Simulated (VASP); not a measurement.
# TiSe (F-43m) in VASP: a series of runs, part 2 of 2

VASP 6.6.1. The steps go on from the part before.

## Step 4: Electric field gradients, LDA

Input file INCAR:

```
SYSTEM = TiSe
PREC = Accurate
ENCUT = 520
EDIFF = 1E-8
ISMEAR = 0
SIGMA = 0.02
LREAL = .FALSE.
LASPH = .TRUE.
NELM = 100
ALGO = Normal
ISIF = 2
LWAVE = .FALSE.
LCHARG = .FALSE.
GGA = CA
LEFG = .TRUE.
```

Input file KPOINTS:

```
regular mesh
0
G
  8 8 8
  0 0 0
```

Input file POSCAR:

```
TiSe
1.0
    0.0000000000      3.1030036500      3.1030036500
    3.1030036500      0.0000000000      3.1030036500
    3.1030036500      3.1030036500      0.0000000000
Ti Se
1 1
Direct
    0.0000000000      0.0000000000      0.0000000000
    0.2500000000      0.2500000000      0.2500000000
```

Potentials or basis: VASP PAW LDA potentials, release 64 (Ti_sv, Se).

Run with:

```console
> cat potpaw_LDA.64/Ti_sv/POTCAR potpaw_LDA.64/Se/POTCAR > POTCAR
> mpirun -np 1 vasp_std > vasp.out
```

OUTCAR:

```text
SYSTEM = TiSe
   PREC = Accurate
   ENCUT = 520
   EDIFF = 1E-8
   ISMEAR = 0
   LREAL = .FALSE.
   LASPH = .TRUE.
   NELM = 100
   ISIF = 2
   GGA = CA

 ion  position               nearest neighbor table
   1  0.000  0.000  0.000-   2 2.69   2 2.69   2 2.69   2 2.69
   2  0.250  0.250  0.250-   1 2.69   1 2.69   1 2.69   1 2.69

  LATTYP: Found a face centered cubic cell.
 ALAT       =     6.2060073000

  Lattice vectors:

 A1 = (   0.0000000000,   3.1030036500,   3.1030036500)
 A2 = (   3.1030036500,   0.0000000000,   3.1030036500)
 A3 = (   3.1030036500,   3.1030036500,   0.0000000000)

Analysis of symmetry for initial positions (statically):
=====================================================================
 Subroutine PRICEL returns:
 Original cell was already a primitive cell.

 Routine SETGRP: Setting up the symmetry group for a
 face centered cubic supercell.

 Subroutine GETGRP returns: Found 24 space group operations
 (whereof 24 operations were pure point group operations)
 out of a pool of 48 trial point group operations.

The static configuration has the point symmetry T_d .

Analysis of symmetry for dynamics (positions and initial velocities):
=====================================================================
 Subroutine PRICEL returns:
 Original cell was already a primitive cell.

 Routine SETGRP: Setting up the symmetry group for a
 face centered cubic supercell.

 Subroutine GETGRP returns: Found 24 space group operations
 (whereof 24 operations were pure point group operations)
 out of a pool of 48 trial point group operations.

The dynamic configuration has the point symmetry T_d .
[... 529 lines left out ...]
      4     -30.3443      2.00000
      5      -9.9428      2.00000
      6      -1.1207      2.00000
      7      -0.3757      2.00000
      8       0.0620      2.00000
      9       3.2410      2.00000
     10       3.5497      0.00000
     11       3.7770      0.00000
     12       4.4451      0.00000
     13       4.7163      0.00000

 [... further k-points ...]

------------------------ aborting loop because EDIFF is reached ----------------------------------------

  FORCE on cell =-STRESS in cart. coord.  units (eV):
  Direction    XX          YY          ZZ          XY          YZ          ZX
  --------------------------------------------------------------------------------------
  -------------------------------------------------------------------------------------
  Total       -4.9584797     -4.9584797     -4.9584797      0.0000000     -0.0000000      0.0000000
  in kB     -132.9481409   -132.9481409   -132.9481409      0.0000000     -0.0000000      0.0000000
  external PRESSURE =    -132.9481409 kB  Pullay stress =       0.0000000 kB

 VOLUME and BASIS-vectors are now :
 -----------------------------------------------------------------------------
  energy-cutoff  :      520.00
  volume of cell :       59.76
      direct lattice vectors                 reciprocal lattice vectors
     0.000000000  3.103003650  3.103003650    -0.161134197  0.161134197  0.161134197
     3.103003650  0.000000000  3.103003650     0.161134197 -0.161134197  0.161134197
     3.103003650  3.103003650  0.000000000     0.161134197  0.161134197 -0.161134197

 POSITION                                       TOTAL-FORCE (eV/Angst)
 -----------------------------------------------------------------------------------
      0.00000      0.00000      0.00000         0.000000      0.000000      0.000000
      1.55150      1.55150      1.55150        -0.000000     -0.000000     -0.000000
 -----------------------------------------------------------------------------------
    total drift:                                0.000000      0.000000      0.000000

  FREE ENERGIE OF THE ION-ELECTRON SYSTEM (eV)
  ---------------------------------------------------
  free  energy   TOTEN  =       -13.0839320681 eV

  energy  without entropy=      -13.0822565277  energy(sigma->0) =      -13.08309430

 Electric field gradients (V/A^2)
---------------------------------------------------------------------
 ion       V_xx      V_yy      V_zz      V_xy      V_xz      V_yz
---------------------------------------------------------------------
   1      -0.000    -0.000    -0.000     0.000     0.000     0.000
   2      -0.000     0.000     0.000    -0.000    -0.000    -0.000
---------------------------------------------------------------------

 Electric field gradients after diagonalization (V/A^2)
 (convention: |V_zz| > |V_xx| > |V_yy|)
----------------------------------------------------------------------
 ion       V_xx      V_yy      V_zz     asymmetry (V_yy - V_xx)/ V_zz
----------------------------------------------------------------------
   1      -0.000    -0.000     0.001       0.000
   2       0.000     0.000    -0.001       0.000
----------------------------------------------------------------------

           NMR quadrupolar parameters

 Cq : quadrupolar parameter    Cq=e*Q*V_zz/h
 eta: asymmetry parameters     (V_yy - V_xx)/ V_zz
 Q  : nuclear electric quadrupole moment in mb (millibarn)
----------------------------------------------------------------------
 ion       Cq(MHz)       eta       Q (mb)
----------------------------------------------------------------------
   1       0.000       0.000       1.000
   2      -0.000       0.000       1.000
----------------------------------------------------------------------
```

Results:

```
Free energy            : -13.0839 eV
Pressure               : -13.3 GPa
Band gap on the k mesh : none (metal or under the smearing width)
```

Levels at points of the mesh, in eV from the Fermi level:
```csv
k point,band 6,band 7,band 8,band 9,band 10,band 11,band 12,band 13
"(0.00, 0.00, 0.00)",-3.54,-3.54,-3.54,0.07,0.07,0.23,2.26,2.26
"(0.50, 0.00, 0.00)",-4.87,-3.43,-3.43,0.20,0.20,0.20,1.30,1.30
"(0.50, 0.50, 0.00)",-4.87,-3.41,-3.41,-0.61,0.15,0.43,0.62,0.62
```

Electric field gradients, principal values (V/Å²):
| atom | Vxx | Vyy | Vzz |
| --- | --- | --- | --- |
| 1 Ti | 0.000 | 0.000 | 0.001 |
| 2 Se | 0.000 | 0.000 | -0.001 |

## Step 5: The runs side by side

| task | k mesh for the DOS | occupations for the DOS | gap on the mesh (eV) | pressure (GPa) |
| --- | --- | --- | --- | --- |
| optical spectrum | - | - | none | -13.3 |
| density of states | 12 × 12 × 12 | tetrahedron | - | - |
| electric field gradients | - | - | none | -13.3 |

Alike in all rows: level LDA; potentials or basis VASP PAW LDA potentials, release 64 (Ti_sv, Se); no spin polarisation; cell as given; k mesh 8 × 8 × 8; cutoff (eV) 520; smearing gaussian 0.02 eV.

Caveats: spectra need much finer meshes, so this one isn't converged (some runs); independent-particle spectra lack excitons (some runs); the intraband (Drude) part of a metal's response may be missing (some runs); tetrahedron occupations give inexact forces and stress in metals (some runs).

Absolute energies hang on the potentials; compare differences alone.
